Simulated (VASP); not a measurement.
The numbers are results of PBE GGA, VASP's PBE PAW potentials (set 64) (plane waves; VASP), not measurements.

Input for VASP

KPOINTS:
```
Automatic
0
Gamma
  14 14 2
0 0 0
```

INCAR:
```
! general
SYSTEM   =  Ag, (111) planes slid
PREC     =  Normal
ENCUT    =  400   ! plane-wave cut-off (eV)
LREAL    =  Auto   ! projection in real space or not
LASPH    =  .TRUE.   ! aspherical one-centre terms
SYMPREC  =  1E-4

! electronic loop
EDIFF    =  1E-6   ! SCF stop (eV)
NELM     =  100   ! most electronic steps
NELMIN   =  4
ALGO     =  Normal
LMAXMIX  =  4   ! l cut-off of mixed one-centre charges

! smearing
ISMEAR   =  1   ! Methfessel-Paxton
SIGMA    =  0.1

! functional
GGA      =  PE   ! PBE

! output
LWAVE    =  .FALSE.
LCHARG   =  .FALSE.
LORBIT   =  11   ! lm-projected
LVHAR    =  .TRUE.
```

File POSCAR:
```
Ag, (111) planes slid
1
    2.8920670000     0.0000000000     0.0000000000
   -1.4460330000     2.5046030000     0.0000000000
   -0.9037710000    -0.5217920000    21.2522630000
Ag
9
Direct
  0.0000420000   0.0000210000   0.0001000000
  0.7130050000   0.3565020000   0.1112110000
  0.4259680000   0.7129840000   0.2223220000
  0.1389310000   0.0694650000   0.3334330000
  0.8518940000   0.4259470000   0.4445440000
  0.5648560000   0.7824280000   0.5556560000
  0.2778190000   0.1389100000   0.6667670000
  0.9907820000   0.4953910000   0.7778780000
  0.7037450000   0.8518730000   0.8889890000
```

POTCAR, in this order: Ag (PBE.64 set). Program: vasp_std. Read from the step before: WAVECAR.

What VASP printed:

File OSZICAR:
```
       N       E                     dE             d eps       ncg     rms          rms(c)
DAV:   1    -0.239759576768E+02   -0.23976E+02   -0.77841E-04 16575   0.324E-01    0.403E-02
DAV:   2    -0.239765102189E+02   -0.55254E-03   -0.79720E-03 18173   0.104E+00    0.986E-02
DAV:   3    -0.239758273537E+02    0.68287E-03   -0.38814E-03 18839   0.724E-01    0.408E-03
DAV:   4    -0.239758281829E+02   -0.82919E-06   -0.97084E-06 13019   0.149E-02
   1 F= -.23975828E+02 E0= -.23976023E+02  d E =0.583463E-03
```

**OUTCAR**
```
------------------------ aborting loop because EDIFF is reached ----------------------------------------
  FORCE on cell =-STRESS in cart. coord.  units (eV):
  Direction    XX          YY          ZZ          XY          YZ          ZX
  --------------------------------------------------------------------------------------
  Total        3.9955845      3.6365941      7.5255332      0.3108941      0.6924415      1.1993480
  in kB       41.5851691     37.8488762     78.3241026      3.2357178      7.2067792     12.4825513
  external PRESSURE =      52.5860493 kB  Pullay stress =       0.0000000 kB
  volume of cell :      153.94
      direct lattice vectors                 reciprocal lattice vectors
     2.892067000  0.000000000  0.000000000     0.345773455  0.199632368  0.019605752
    -1.446033000  2.504603000  0.000000000     0.000000000  0.399264874  0.009802872
    -0.903771000 -0.521792000 21.252263000     0.000000000  0.000000000  0.047053813
 POSITION                                       TOTAL-FORCE (eV/Angst)
 -----------------------------------------------------------------------------------
      0.00000      0.00000      0.00213         0.565233      0.326337      1.750438
      1.44604      0.83487      2.36349        -0.003795     -0.002191      0.032674
      0.00000      1.66974      4.72485         0.000798      0.000461      0.007748
      0.00000     -0.00000      7.08621         0.001478      0.000853     -0.001506
      1.44604      0.83487      9.44757         0.000000      0.000000      0.000000
     -0.00000      1.66973     11.80895        -0.001478     -0.000853      0.001506
     -0.00000      0.00000     14.17031        -0.000798     -0.000461     -0.007748
      1.44603      0.83487     16.53167         0.003795      0.002191     -0.032674
     -0.00000      1.66974     18.89303        -0.565233     -0.326337     -1.750438
 -----------------------------------------------------------------------------------
    total drift:                                0.000628      0.000330      0.003391
  FREE ENERGIE OF THE ION-ELECTRON SYSTEM (eV)
  ---------------------------------------------------
  free  energy   TOTEN  =       -23.9758281829 eV

  energy  without entropy=      -23.9764116456  energy(sigma->0) =      -23.97602267

 total charge

# of ion       s       p       d       tot
------------------------------------------
    1        0.437   0.310   9.176   9.922
    2        0.422   0.296   9.159   9.877
    3        0.421   0.297   9.159   9.876
    4        0.421   0.297   9.159   9.876
    5        0.421   0.297   9.158   9.876
    6        0.421   0.297   9.159   9.876
    7        0.421   0.297   9.159   9.876
    8        0.422   0.296   9.159   9.877
    9        0.437   0.310   9.176   9.922
--------------------------------------------------
tot          3.822   2.697  82.462  88.982
```
(Selected blocks of OUTCAR.)

The cell is a supercell, built from Ag (fcc).
